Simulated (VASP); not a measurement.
Consider the following.

```
ZrS2
1.0
    1.84250    -3.19130     0.00000
    1.84250     3.19130     0.00000
    0.00000     0.00000     6.34901
Zr S
1 2
Direct
  0.00000   0.00000   0.00000
  0.33333   0.66667   0.22828
  0.66667   0.33333   0.77172
```

Computed with PBE GGA, VASP's PBE PAW potentials (set 64) (plane waves; VASP). Numerical set-up: 500 eV cut-off, 7×7×4 Γ-centred mesh, Gaussian smearing of 0.050 eV, potentials Zr_sv S.

Energy and stress use the plane-wave basis of the starting cell. Without a dispersion term in the relaxation, distances and binding between the weakly bound layers, chains or molecules are unreliable, and so is what depends on them.

**Question.** The ions, cell shape and volume at an external pressure of 5.0 GPa are relaxed. What does this cell relax into?

**Answer.** 
```
ZrS2
1.0
    1.80219    -3.12149     0.00000
    1.80219     3.12149     0.00000
    0.00000     0.00000     5.56500
Zr S
1 2
Direct
  0.00000   0.00000   0.00000
  0.33333   0.66667   0.26350
  0.66667   0.33333   0.73650
```
Space group P-3m1 (164), at a tolerance of 0.03 Å.

**Question.** How do energy and volume change from the first to the last step?

**Answer.** The energy (σ→0) changes by +46.6 meV/atom and the volume by -16.1 %, in 15 ionic steps.

```
step  E(σ→0) (eV)  max force (eV/Å)  pressure (GPa)  volume (Å³)
----  -----------  ----------------  --------------  -----------
1        -21.4356             0.019            0.03        74.66
2        -21.1554             1.501           12.19        66.62
3        -21.3799             0.617            4.90        70.90
4        -21.3785             0.515            4.88        69.82
5        -21.3488             0.212            5.03        66.63
6        -21.1555             0.435            6.39        60.53
7        -21.2904             0.001            5.67        63.96
8        -21.3127             0.117            4.46        63.68
9        -21.3138             0.234            3.50        63.39
10       -21.2576             0.143            6.60        61.56
11       -21.2903             0.039            5.06        62.44
12       -21.2897             0.035            5.08        62.42
13       -21.2923             0.029            5.06        62.50
14       -21.2981             0.013            4.87        62.69
15       -21.2959             0.019            4.93        62.61
```

The compound is ZrS2 in the 1T layered structure. This run relaxes it under an external pressure of 5 GPa. Symmetry was kept, so distortions that lower it aren't found.
